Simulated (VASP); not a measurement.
Method: PBEsol GGA, VASP's PBE PAW potentials (set 64) (plane waves; VASP).

VASP input:

INCAR:
```
# general
SYSTEM  =Al2Se3
PREC    =Accurate
ENCUT   =400
LREAL   =.FALSE.   # projection in real space or not
LASPH   =.TRUE.

# electronic loop
EDIFF   =1E-7   # SCF stop (eV)
NELM    =100   # most electronic steps
ALGO    =Normal   # blocked Davidson
LMAXMIX =4

# smearing
ISMEAR  =0
SIGMA   =0.01   # width (eV)

# functional
GGA     =PS

# ions
ISIF    =2   # forces and stress, cell fixed

# output
LWAVE   =.FALSE.
LCHARG  =.FALSE.

# other
LCALCPOL=.TRUE.
DIPOL   =0.123 0.137 0.151
```

**POSCAR**
```
Al2Se3
6.2801850
  0.9290090622  -0.5337678668  -0.0005889999
  0.9290090622   0.5337678668  -0.0005889999
 -0.6001678368   0.0000000000   1.0000000632
Al Se
4 6
Cart
  0.3286548284  -0.0995713199   0.8817883134
  0.6287387469   0.0995713199   0.3817882819
  0.9555253750  -0.0723876977   0.8932606153
  1.2556092934   0.0723876977   0.3932605837
  0.9337090613  -0.4425604112   0.0077690304
  0.6336251429   0.4425604112   0.5077690620
  0.0086322515   0.0876982918   0.9765685052
  0.3087161699  -0.0876982918   0.4765684736
  0.6325847395   0.1078464880   0.9873741553
  0.9326686580  -0.1078464880   0.4873741237
```

KPOINTS:
```
Automatic mesh
0
Gamma
5 5 4
0 0 0
```

POTCAR, in this order: Al Se (PBE.64 set). Program: vasp_std.

The resulting files:

File OSZICAR:
```
       N       E                     dE             d eps       ncg     rms          rms(c)
DAV:   1     0.194219155274E+03    0.19422E+03   -0.15860E+04  1980   0.106E+03
DAV:   2    -0.294962244247E+02   -0.22372E+03   -0.21456E+03  2590   0.183E+02
DAV:   3    -0.481763000029E+02   -0.18680E+02   -0.18538E+02  2388   0.584E+01
DAV:   4    -0.485595369789E+02   -0.38324E+00   -0.38183E+00  2464   0.932E+00
DAV:   5    -0.485679118142E+02   -0.83748E-02   -0.83714E-02  2414   0.136E+00    0.918E+00
DAV:   6    -0.475253710638E+02    0.10425E+01   -0.16686E+00  2370   0.500E+00    0.570E+00
DAV:   7    -0.473586482886E+02    0.16672E+00   -0.10768E+00  2528   0.393E+00    0.188E+00
DAV:   8    -0.473470002992E+02    0.11648E-01   -0.10897E-01  2310   0.148E+00    0.480E-01
DAV:   9    -0.473478154562E+02   -0.81516E-03   -0.10749E-02  2346   0.490E-01    0.139E-01
DAV:  10    -0.473479127792E+02   -0.97323E-04   -0.45070E-04  2390   0.118E-01    0.702E-02
DAV:  11    -0.473480309052E+02   -0.11813E-03   -0.36200E-04  2516   0.848E-02    0.308E-02
DAV:  12    -0.473480278795E+02    0.30257E-05   -0.36407E-05  2334   0.316E-02    0.147E-02
DAV:  13    -0.473480359715E+02   -0.80920E-05   -0.22217E-05  2398   0.200E-02    0.619E-03
DAV:  14    -0.473480365073E+02   -0.53581E-06   -0.16827E-06  2352   0.595E-03    0.384E-03
DAV:  15    -0.473480366965E+02   -0.18925E-06   -0.11407E-06  2568   0.471E-03    0.111E-03
DAV:  16    -0.473480366509E+02    0.45642E-07   -0.12746E-07  1530   0.222E-03
   1 F= -.47348037E+02 E0= -.47348037E+02  d E =-.263234E-44
```

### OUTCAR
```
------------------------ aborting loop because EDIFF is reached ----------------------------------------
  FORCE on cell =-STRESS in cart. coord.  units (eV):
  Direction    XX          YY          ZZ          XY          YZ          ZX
  --------------------------------------------------------------------------------------
  Total        2.2201939      2.6534164     -2.9091824      0.0000000      0.0000000     -0.2065717
  in kB       14.4859527     17.3125708    -18.9813507      0.0000000      0.0000000     -1.3478049
  external PRESSURE =       4.2723909 kB  Pullay stress =       0.0000000 kB
  volume of cell :      245.56
      direct lattice vectors                 reciprocal lattice vectors
     5.834348777 -3.352160950 -0.003699028     0.085731990 -0.149157516  0.051453579
     5.834348777  3.352160950 -0.003699028     0.085731990  0.149157516  0.051453579
    -3.769165046  0.000000000  6.280185397     0.000100992  0.000000000  0.159291580
 POSITION                                       TOTAL-FORCE (eV/Angst)
 -----------------------------------------------------------------------------------
      2.06401     -0.62533      5.53779        -0.006079      0.143570     -0.717187
      3.94860      0.62533      2.39770        -0.006079     -0.143570     -0.717187
      6.00088     -0.45461      5.60984        -0.136808     -0.065301     -0.613921
      7.88546      0.45461      2.46975        -0.136808      0.065301     -0.613921
      5.86387     -2.77936      0.04879         0.286573     -0.168595      0.180417
      3.97928      2.77936      3.18888         0.286573      0.168595      0.180417
      0.05421      0.55076      6.13303        -0.141082     -0.094781      0.628490
      1.93879     -0.55076      2.99294        -0.141082      0.094781      0.628490
      3.97275      0.67730      6.20089        -0.002604      0.094546      0.522201
      5.85733     -0.67730      3.06080        -0.002604     -0.094546      0.522201
 -----------------------------------------------------------------------------------
    total drift:                                0.000414     -0.000000      0.000284
  FREE ENERGIE OF THE ION-ELECTRON SYSTEM (eV)
  ---------------------------------------------------
  free  energy   TOTEN  =       -47.3480366509 eV

  energy  without entropy=      -47.3480366509  energy(sigma->0) =      -47.34803665

            Ionic dipole moment: p[ion]=(     2.00890    -2.25265    19.41448 ) |e| Angst

 Total electronic dipole moment: p[elc]=(     1.20256     0.00000     2.87316 ) |e| Angst
```
(Selected blocks of OUTCAR.)

The structure comes from a computed database's Al2Se3 entry (Cc); how it stands against other phases isn't given here. It was relaxed first.
